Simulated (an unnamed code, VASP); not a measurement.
# Ta2N in two plane-wave programs, part 2 of 2

One calculation is typed for both programs; each brings its own data sets. How far apart do they land? Of the first pair: The structure shown is the start of the unnamed-code relaxation below; VASP solves that cell, so the two are compared at the walk's first step.

VASP 6.6.1 and the unnamed code.

So far. Step 7 (VASP: single point, PBE, relaxed cell, pair 2): The run ends at a pressure of 0.08 GPa, with forces up to 0.051 eV/Å.

**9. The unnamed code: relaxation, PBE**

Level of this step: the unnamed code beside VASP: Kohn-Sham DFT, plane waves, PBE (unnamed code).

The two programs are compared at the cell with which this relaxation starts, whose forces are those of its first step.

The structure compared here is the start of the unnamed-code relaxation; VASP solves that cell, so the two are compared at the walk's first step.

Contents of input.yaml:

```yaml
crystal:
  lattice:
    - [3.0909417586, 0.0, 0.0]
    - [-1.5454708793, 2.6768340845, 0.0]
    - [0.0, 0.0, 28.6]
  atoms:
    - { symbol: "N", position: [0.0, 0.0, 0.3496503497] }
    - { symbol: Ta, position: [0.3333333333, 0.6666666667, 0.3905878151] }
    - { symbol: Ta, position: [0.6666666667, 0.3333333333, 0.3087128842] }
  periodic: [true, true, false]
kpoints:
  mp_grid: { grid: [15, 15, 1] }
hamiltonian:
  xc: pbe
scf:
  occupations: { method: gaussian, width: 0.1 }
output:
  forces: true
  stress: true
  eigenvalues: true
  write_density: true
  write_potential: true
  elf: true
  volumetric_format: npy
relax:
  adjacent_minimum: "off"
  f_tol: 0.005
  max_steps: 80
  cell: { stress_2d_tol: 0.02 }
```

The run is started by

```sh
$ dft run input.yaml --threads 4 --pin off --max-ram 14336MiB --backend cpu --events-out ev --progress --plain --runs-dir out
```

Numbers of over 12 decimals in the logs are rounded to 6 here.

Output:

```text
[...]
Crystal: 3 atoms, lattice volume = 236.635 Å³
Basis set: ecut = 420 eV, 4607 PW (Γ), exchange–correlation on 48×48×384 points (8 copies of the dense FFT grid, shifted against one another)
Bands: 20, of which v1, the nominal top of the filled ones, is band 16 counted from 1 (15 counted from 0)
Symmetry: 12 space group operations
[...]
k-points: 27 of 225
[...]
k-point 26: bands = [... 12 lower, -6.2578, -6.2578, -6.2428, -4.5525, -3.3550, -3.3550, -1.6774, -1.6774]
--- Relaxed structure (3 steps of the walk, 3 accepted, 1 SCFs on fresh bases) ---
[...]
cell:  # Å, volume = 236.5143 Å³
    - [3.090156, 0, 0]
    - [-1.545078, 2.676153, 0]
    - [0, 0, 28.6]
  atoms:
    - { symbol: N, position: [0, 0, 0.349650] }
    - { symbol: Ta, position: [0.333333, 0.666667, 0.390618] }
    - { symbol: Ta, position: [0.666667, 0.333333, 0.308683] }
[key lines of the parts left out:]
SCF converged after 5 iterations
Free energy (F): -20247.844328 eV
Fermi energy:    -4.861254 eV
P = ½ c Tr σ = -0.0018 N/m
```

Elapsed: 11 s, on 4 threads of Arm Neoverse V1, shared host; peak memory 0.58 GiB.

**10. VASP: single point, PBE, start cell, pair 3**

The same cell, functional, mesh and smearing now go to VASP, with its own data sets.

Contents of INCAR:

```
SYSTEM = Ta2N
PREC = Accurate
ENCUT = 520
EDIFF = 1E-06
NELM = 120
ISMEAR = 0
SIGMA = 0.1
LREAL = .FALSE.
ALGO = Normal
GGA = PE
NBANDS = 19
LASPH = .TRUE.
LORBIT = 11
LWAVE = .FALSE.
LCHARG = .FALSE.
ISIF = 2
LDIPOL = .TRUE.
IDIPOL = 3
DIPOL = 0.5 0.5 0.35
LVHAR = .TRUE.
GGA_COMPAT = .FALSE.
NELMDL = -8
KPAR = 2
```

Contents of POSCAR:

```
Ta2N
1.0
    3.0909420000      0.0000000000      0.0000000000
   -1.5454710000      2.6768340000      0.0000000000
    0.0000000000      0.0000000000     28.6000000000
N Ta
1 2
Direct
    0.0000000000      0.0000000000      0.3496503497
    0.3333333333      0.6666666667      0.3905878322
    0.6666666667      0.3333333333      0.3087128672
```

Contents of KPOINTS:

```
Automatic mesh
0
Gamma
15 15 1
0 0 0
```

Potentials, in the order of the species: N and Ta_pv (PBE family, release 64).

The run is started by

```sh
$ mpirun -np 2 vasp_std
```

Output:

```text
[... set-up lines as in an earlier step ...]
 entering main loop
       N       E                     dE             d eps       ncg     rms          rms(c)
DAV:   1     0.186832117498E+03    0.18683E+03   -0.13616E+04  1282   0.107E+03
DAV:   2    -0.176262655677E+02   -0.20446E+03   -0.20065E+03  1360   0.264E+02
DAV:   3    -0.348204715580E+02   -0.17194E+02   -0.16904E+02  1346   0.709E+01
DAV:   4    -0.353672718775E+02   -0.54680E+00   -0.53170E+00  1384   0.124E+01
[...]
DAV:  24    -0.313192683636E+02   -0.21105E-05   -0.48373E-08   589   0.673E-04    0.128E-04
DAV:  25    -0.313192702654E+02   -0.19017E-05   -0.86495E-08   650   0.543E-04    0.110E-04
DAV:  26    -0.313192704757E+02   -0.21036E-06   -0.72722E-09   558   0.298E-04
   1 F= -.31319270E+02 E0= -.31316185E+02  d E =-.617035E-02
```

Hardware: 2 MPI ranks of AMD EPYC 9R45 (Zen 5), shared host.

Parts of OUTCAR (step 10):

```text
  Total        0.1130721      0.1130721      0.1154660      0.0000000      0.0000000      0.0000000
  in kB        0.7655750      0.7655748      0.7817833      0.0000000      0.0000000      0.0000000
  external PRESSURE =       0.7709777 kB  Pullay stress =       0.0000000 kB

 POSITION                                       TOTAL-FORCE (eV/Angst)
 -----------------------------------------------------------------------------------
      0.00000      0.00000     10.00000        -0.000000      0.000000     -0.000000
     -0.00000      1.78456     11.17081         0.000000     -0.000000      0.059389
      1.54547      0.89228      8.82919        -0.000000      0.000000     -0.059389
 -----------------------------------------------------------------------------------
    total drift:                                0.000000     -0.000000     -0.000024

  FREE ENERGIE OF THE ION-ELECTRON SYSTEM (eV)
  ---------------------------------------------------
  free  energy   TOTEN  =       -31.3192704757 eV

  energy  without entropy=      -31.3131001220  energy(sigma->0) =      -31.31618530

[... 3 further parts left out ...]
[key lines of the parts left out:]
E-fermi :  -2.6978
```

The run ends at a pressure of 0.08 GPa, with forces up to 0.059 eV/Å.

**11. Comparison**

What differs besides the data sets and the points named for the pairs above, as far as they apply: the data sets hold 31 valence electrons in the unnamed code (on its default PAW (the set named soft_2) files) and 27 in VASP; the cutoff is 420 eV in the unnamed code and 520 eV in VASP. Total energies have different zeros and are not compared.

Forces (eV/Å; atoms numbered as in POSCAR):

```tsv
atom	unnamed code x, y, z	VASP x, y, z
N1	0.000, 0.000, 0.000	0.000, 0.000, 0.000
Ta2	0.000, 0.000, 0.010	0.000, 0.000, 0.059
Ta3	0.000, 0.000, -0.010	0.000, 0.000, -0.059
```

The forces differ by 23 meV/Å r.m.s., where the r.m.s. force is 0.005 eV/Å in the unnamed code and 0.028 eV/Å in VASP: the atoms lie near their places of rest in the unnamed code, so a percentage would say little (all taken over all components). Where the cell holds vacuum, a pressure given here is an average over it and none of the material.

**12. What came out**

| Item | Value |
| --- | --- |
| r.m.s. force difference (single point, PBE, start cell, pair 1) | 6.3 % of the r.m.s. force |
| r.m.s. force difference (single point, PBE, relaxed cell, pair 2) | 24 meV/Å |
| r.m.s. force difference (single point, PBE, start cell, pair 3) | 23 meV/Å |

**Reading.** The r.m.s. force difference is 6.3 % of the r.m.s. force (single point, PBE, start cell, pair 1), beyond the 3 % picked in this series as the mark of a large difference. The data sets hold unlike numbers of valence electrons (31 in the unnamed code and 27 in VASP), so part of the differences may come from the potentials. Single point, PBE, start cell, pair 1, VASP with the data sets N and Ta_sv_GW: r.m.s. force difference goes from 20 to 11 meV/Å. What causes the difference of the single point, PBE, relaxed cell, pair 2 pair stays open here. What causes the difference of the single point, PBE, start cell, pair 3 pair stays open here. 3 further pairs of this series are not shown here. How closely two codes agree says nothing of how well the functional describes the real material.

[Lines on the potential files, build, host, timing and source positions are cut from VASP's logs without a mark.]

[Logs are printed without paths, hosts, clocks, repeated set-up lines and the standing remarks that a program may print on its own settings, such as how far it seeks lower states.]

[Hosts, paths, dates, database ids (printed as entryN), source tags and the programs' standing remarks are cut or masked in the printed files.]

[VASP runs that did not converge can be left out without a line of their own.]
